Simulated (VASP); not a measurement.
Write the native input for VASP 6.6.1 that does the following.

* Task: relaxation of cell and atoms
* Functional: PBE
* Potentials or basis: VASP PAW PBE potentials, release 64 (Ga_d, Sn_d, O)
* Cutoff: 520 eV
* k mesh: 6 × 6 × 2
* Occupations: gaussian, width 0.15 eV
* Spin: no spin polarisation
* Further INCAR settings: PREC = Normal; ALGO = Fast; EDIFF = 0.0001; IBRION = 2; EDIFFG = -0.08; NSW = 24; ISIF = 3

The structure of Ga2SnO lies in POSCAR:

```
Ga2SnO
1.0
    3.1517378200      0.0000000000      0.0000000000
   -1.5758689100      2.7294850200      0.0000000000
    0.0000000000      0.0000000000      8.4787760000
Ga Sn O
2 1 1
Direct
    0.6666666700      0.3333333300      0.6790285100
    0.6666666700      0.3333333300      0.3209714900
    0.0000000000      0.0000000000      0.5000000000
    0.6666666700      0.3333333300      0.0000000000
```

The cell was built by a generator and needn't be a form met in nature.

One way to write it, as run:

INCAR

```
SYSTEM = Ga2SnO
PREC = Normal ; ENCUT = 520
EDIFF = 1E-4 ; ISMEAR = 0
SIGMA = 0.15 ; LREAL = .False.
LASPH = .True. ; NELM = 60
ALGO = Fast ; ISIF = 3
LWAVE = .False. ; LCHARG = .False.
GGA = PE ; IBRION = 2
NSW = 24 ; EDIFFG = -0.08
```

KPOINTS

```
Automatic mesh
0
Gamma
  6 6 2
  0 0 0
```

Potentials or basis: VASP PAW PBE potentials, release 64 (Ga_d, Sn_d, O).

Run with:

```sh
$ cat potpaw_PBE.64/Ga_d/POTCAR potpaw_PBE.64/Sn_d/POTCAR potpaw_PBE.64/O/POTCAR > POTCAR
$ mpirun -np 1 vasp_std > vasp.out
```

Results of the run:

```json
{
 "Relaxed volume": "23.03 Å³/atom",
 "Relaxed cell": "a = 3.856 Å, b = 3.856 Å, c = 7.152 Å, α = 90.00°, β = 90.00°, γ = 120.00°",
 "Space group after relaxing (to 0.05 Å)": "P-6m2 (No. 187)",
 "Energy gained by relaxing": "2327.8 meV/atom",
 "Ionic steps": "18",
 "Pressure after relaxing": "0.3 GPa",
 "Largest force after relaxing": "0.057 eV/Å",
 "Band gap on the k mesh": "none (metal or under the smearing width)"
}
```

Caveat: the k mesh is coarse (spacing up to 0.38 Å⁻¹), so the values aren't converged; the volume moved by over 15 % at a fixed basis, so the end points are rough; the relaxation stopped at a loose force limit of 0.08 eV/Å, so its end isn't a converged minimum.

Wall time 2 min on 1 thread of Intel(R) Xeon(R) 6975P-C (Granite Rapids) (shared host), peak memory 0.16 GiB.
